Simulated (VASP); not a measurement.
Level of theory: modified Becke-Johnson potential (mBJ), VASP's PBE PAW potentials (set 64) (plane waves; VASP 6.6.1).

The input files of a VASP run:

### INCAR
```
SYSTEM = C14Si2
PREC = Accurate
ENCUT = 500
EDIFF = 1E-6
NELM = 200
ALGO = Normal
LREAL = Auto
LASPH = .TRUE.
ISMEAR = 0
SIGMA = 0.05
METAGGA = MBJ
LMIXTAU = .TRUE.
LWAVE = .FALSE.
LCHARG = .FALSE.
ISIF = 0
```

File POSCAR:
```
C14Si2
1
    0.0000000000     3.8285350342     3.8285350342
    3.8285350342     0.0000000000     3.8285350342
    3.8116241063     3.8116241063     0.0169109278
C Si
14 2
Direct
  0.0296392293   0.9875355772   0.9952896164
  0.1374644228   0.0953607707   0.1297103836
  0.0059955233   0.9921908915   0.4958180619
  0.1328091085   0.1190044767   0.6291819381
  0.1374644228   0.6374644228   0.1297103836
  0.0059955233   0.5059955233   0.4958180619
  0.1341499233   0.6341499233   0.5975502299
  0.4875355772   0.9875355772   0.9952896164
  0.4908500767   0.9908500767   0.5274497701
  0.6190044767   0.1190044767   0.6291819381
  0.4875355772   0.5296392293   0.9952896164
  0.5953607707   0.6374644228   0.1297103836
  0.4921908915   0.5059955233   0.4958180619
  0.6190044767   0.6328091085   0.6291819381
  0.9995270445   0.4995270445   0.0014188665
  0.6254729555   0.1254729555   0.1235811335
```

**KPOINTS**
```
Automatic mesh
0
Gamma
  4 4 4
0 0 0
```

POTCAR, in this order: C Si (PBE.64 set). Program: vasp_std. Read from the step before: WAVECAR.

Output

OSZICAR:
```
       N       E                     dE             d eps       ncg     rms          rms(c)
DAV:   1     0.380328377958E+02    0.38033E+02   -0.96650E+00  1066   0.200E+01    0.554E+00
DAV:   2     0.362541739622E+02   -0.17787E+01   -0.15309E+01  1066   0.260E+01    0.719E+00
DAV:   3     0.365486277362E+02    0.29445E+00   -0.32618E-01  1396   0.264E+00    0.677E+00
DAV:   4     0.406960922963E+02    0.41475E+01   -0.17733E-01  1281   0.258E+00    0.391E+00
DAV:   5     0.445764195760E+02    0.38803E+01   -0.49817E-01  1176   0.396E+00    0.234E+00
DAV:   6     0.451276086688E+02    0.55119E+00   -0.96536E-02  1181   0.162E+00    0.190E+00
DAV:   7     0.453040513846E+02    0.17644E+00   -0.63832E-03  1315   0.464E-01    0.141E+00
DAV:   8     0.457627309237E+02    0.45868E+00   -0.16454E-02  1146   0.715E-01    0.431E-01
DAV:   9     0.457148346686E+02   -0.47896E-01   -0.57336E-03  1270   0.455E-01    0.335E-01
DAV:  10     0.457411063763E+02    0.26272E-01   -0.19306E-04  1321   0.740E-02    0.300E-01
DAV:  11     0.457112132937E+02   -0.29893E-01   -0.24026E-04  1284   0.828E-02    0.220E-01
DAV:  12     0.456989759443E+02   -0.12237E-01   -0.14342E-03  1186   0.218E-01    0.707E-02
DAV:  13     0.456607235187E+02   -0.38252E-01   -0.98110E-04  1231   0.205E-01    0.494E-02
DAV:  14     0.456558368768E+02   -0.48866E-02   -0.11332E-04  1288   0.541E-02    0.620E-02
DAV:  15     0.456491413702E+02   -0.66955E-02   -0.59123E-05  1235   0.484E-02    0.521E-02
DAV:  16     0.456564885557E+02    0.73472E-02   -0.17740E-05  1210   0.225E-02    0.300E-02
DAV:  17     0.456659310963E+02    0.94425E-02   -0.11296E-05  1280   0.161E-02    0.108E-02
DAV:  18     0.456702174385E+02    0.42863E-02   -0.20490E-06   824   0.908E-03    0.947E-03
DAV:  19     0.456727568798E+02    0.25394E-02   -0.33360E-07   736   0.371E-03    0.734E-03
DAV:  20     0.456775941357E+02    0.48373E-02   -0.38810E-07   640   0.403E-03    0.298E-03
DAV:  21     0.456804677134E+02    0.28736E-02   -0.14715E-07   608   0.231E-03    0.131E-03
DAV:  22     0.456801692856E+02   -0.29843E-03   -0.77450E-08   584   0.177E-03    0.945E-04
DAV:  23     0.456801872190E+02    0.17933E-04   -0.11668E-08   584   0.612E-04    0.551E-04
DAV:  24     0.456796799710E+02   -0.50725E-03   -0.63484E-09   576   0.509E-04    0.250E-04
DAV:  25     0.456796463034E+02   -0.33668E-04   -0.31778E-09   584   0.339E-04    0.118E-04
DAV:  26     0.456796552238E+02    0.89204E-05   -0.12199E-09   584   0.210E-04    0.709E-05
DAV:  27     0.456797402920E+02    0.85068E-04   -0.34255E-10   581   0.119E-04    0.700E-05
DAV:  28     0.456797778334E+02    0.37541E-04   -0.20266E-10   581   0.921E-05    0.555E-05
DAV:  29     0.456798306787E+02    0.52845E-04   -0.10370E-10   577   0.678E-05    0.303E-05
DAV:  30     0.456798194782E+02   -0.11200E-04   -0.26070E-11   575   0.310E-05    0.146E-05
DAV:  31     0.456798043338E+02   -0.15144E-04   -0.54921E-12   575   0.169E-05    0.355E-06
DAV:  32     0.456798055501E+02    0.12163E-05   -0.94128E-12   575   0.197E-05    0.672E-06
DAV:  33     0.456798041999E+02   -0.13502E-05   -0.16152E-11   572   0.737E-06    0.639E-06
DAV:  34     0.456798035457E+02   -0.65414E-06    0.35734E-12   572   0.606E-06
   1 F= 0.45679804E+02 E0= 0.45679804E+02  d E =-.246789E-14
```

OUTCAR:
```
------------------------ aborting loop because EDIFF is reached ----------------------------------------
  volume of cell :      111.49
      direct lattice vectors                 reciprocal lattice vectors
     0.000000000  3.828535034  3.828535034    -0.130888611  0.130307901  0.130888611
     3.828535034  0.000000000  3.828535034     0.130307901 -0.130888611  0.130888611
     3.811624106  3.811624106  0.016910928     0.131469321  0.131469321 -0.131469321
 POSITION                                       TOTAL-FORCE (eV/Angst)
 -----------------------------------------------------------------------------------
      7.57448      3.90714      3.91112         1.720422     -1.098395     -1.720422
      0.85950      1.02069      0.89357         1.098395     -1.720422      1.720422
      5.68851      1.91283      3.82998        -0.736099      0.089266     -0.089266
      2.85382      2.90667      0.97472        -0.089266      0.736099      0.089266
      2.93496      1.02069      2.96904        -1.720422     -1.720422     -1.098395
      3.82709      1.91283      1.96856         0.089266      0.089266      0.736099
      4.70550      2.79123      2.95157         1.683449      1.683449     -1.683449
      7.57448      5.66022      5.66419         1.720422      1.720422      1.098395
      5.80394      3.88968      5.68166        -1.683449     -1.683449      1.683449
      2.85382      4.76809      2.83613        -0.089266     -0.089266     -0.736099
      5.82141      5.66022      3.91112        -1.098395      1.720422     -1.720422
      2.93496      2.77377      4.72211        -1.720422      1.098395      1.720422
      3.82709      3.77424      3.82998         0.089266     -0.736099     -0.089266
      4.82094      4.76809      4.80325         0.736099     -0.089266      0.089266
      1.91786      3.83213      5.73921        -0.370655     -0.370655      0.370655
      0.95142      2.86569      2.87711         0.370655      0.370655     -0.370655
 -----------------------------------------------------------------------------------
    total drift:                                0.000000      0.000000      0.000000
  FREE ENERGIE OF THE ION-ELECTRON SYSTEM (eV)
  ---------------------------------------------------
  free  energy   TOTEN  =        45.6798035457 eV

  energy  without entropy=       45.6798035457  energy(sigma->0) =       45.67980355

     CMBJ =    1.0000

     CMBJA=   -0.0120

     CMBJB=    1.0230

     CMBJE=    0.5000

    CMBJ =    1.2578
```
(Selected blocks of OUTCAR.)

**OUTCAR**
```
 val. band max:        9.1893626798   @ k =   0.0000   0.0000   0.0000

 cond. band min:      12.6684094209   @ k =   0.2500   0.2500  -0.0000


 Fermi energy:         9.4438646671

 k-point     1 :       0.0000    0.0000    0.0000
  band No.  band energies     occupation
      1     -10.9599      2.00000
      2      -6.6348      2.00000
      3      -6.6348      2.00000
      4      -6.4345      2.00000
      5      -6.0401      2.00000
      6      -3.7328      2.00000
      7      -3.7328      2.00000
      8      -3.4778      2.00000
      9      -3.4778      2.00000
     10      -2.9261      2.00000
     11      -2.7982      2.00000
     12      -2.7568      2.00000
     13      -2.7568      2.00000
     14      -1.0522      2.00000
     15      -0.5388      2.00000
     16       3.2420      2.00000
     17       3.2850      2.00000
     18       3.2850      2.00000
     19       3.4072      2.00000
     20       3.4072      2.00000
     21       3.7141      2.00000
     22       5.6281      2.00000
     23       5.6281      2.00000
     24       6.3029      2.00000
     25       6.4498      2.00000
     26       6.4498      2.00000
     27       7.1895      2.00000
     28       7.1895      2.00000
     29       7.8060      2.00000
     30       9.1434      2.00000
     31       9.1434      2.00000
     32       9.1894      2.00000
     33      12.9356      0.00000
     34      12.9356      0.00000
     35      13.1241      0.00000
     36      13.1241      0.00000
     37      13.4390      0.00000
     38      13.6317      0.00000
     39      14.9460      0.00000
     40      14.9460      0.00000
     41      15.2011      0.00000

 k-point     2 :       0.2500    0.0000    0.0000
  band No.  band energies     occupation
      1     -10.6124      2.00000
      2      -7.7824      2.00000
      3      -6.5380      2.00000
      4      -6.4248      2.00000
      5      -6.2168      2.00000
      6      -5.0755      2.00000
      7      -4.3504      2.00000
...
```

mBJ is a potential without an energy functional, so only the levels count.

The cell's shape comes from a PBE relaxation.
